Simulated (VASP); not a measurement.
Calculation: PBE GGA, VASP's PBE PAW potentials (set 64) (plane waves; VASP).

Input for VASP

**POSCAR**
```
GaAgS2
5.297430
 -0.5449787663   0.5449787663   0.9999999914
  0.5449787663  -0.5449787663   0.9999999914
  0.5449787663   0.5449787663  -0.9999999914
Ag Ga S
2 2 4
Cartesian
  0.0000000000   0.0000000000   0.0000000000
 -0.0000000000   0.5449787663   0.4999999957
  0.0000000000   0.0000000000   0.9999999914
  0.5449787663   0.0000000000   0.4999999957
  0.3121641989   0.2724893831   0.2499999978
  0.2724893831   0.7777933337  -0.2499999978
  0.2328145674   0.2724893831   1.2499999892
  0.2724893831  -0.2328145674   0.7499999935
```

### INCAR
```
SYSTEM = GaAgS2
PREC = Accurate
ENCUT = 400
EDIFF = 1E-6
NELM = 100
ALGO = Normal
LREAL = .FALSE.
LASPH = .TRUE.
ISMEAR = 0
SIGMA = 0.05
GGA = PE
LMAXMIX = 4
LWAVE = .FALSE.
LCHARG = .FALSE.
ICHARG = 11
```

**KPOINTS**
```
k-points along high-symmetry lines
10
Line-mode
Reciprocal
  0.000000   0.000000   0.000000 ! GAMMA
  0.000000   0.000000   0.500000 ! X

  0.000000   0.000000   0.500000 ! X
  0.250000   0.250000   0.250000 ! P

  0.250000   0.250000   0.250000 ! P
  0.000000   0.500000   0.000000 ! N

  0.000000   0.500000   0.000000 ! N
  0.000000   0.000000   0.000000 ! GAMMA

  0.000000   0.000000   0.000000 ! GAMMA
  0.500000   0.500000  -0.500000 ! M

  0.500000   0.500000  -0.500000 ! M
  0.328096   0.671904  -0.328096 ! S

 -0.328096   0.328096   0.328096 ! S_0
  0.000000   0.000000   0.000000 ! GAMMA

  0.000000   0.000000   0.500000 ! X
 -0.156191   0.156191   0.500000 ! R

  0.500000   0.500000  -0.156191 ! G
  0.500000   0.500000  -0.500000 ! M
```

POTCAR, in this order: Ag Ga_d S (PBE.64 set). Program: vasp_std. Read from the step before: CHGCAR.

Q: What will the output report for the number of irreducible k-points (NKPTS), largest plane-wave count, number of space-group operations, FFT grid (NGX, NGY, NGZ)?

A: 
- number of irreducible k-points (NKPTS): 90
- largest plane-wave count: 3240
- number of space-group operations: 8
- FFT grid (NGX, NGY, NGZ): 48 × 48 × 48

The structure comes from a measured GaAgS2 entry (I-42d) of the Crystallography Open Database, whose conditions weren't checked. It was relaxed first.
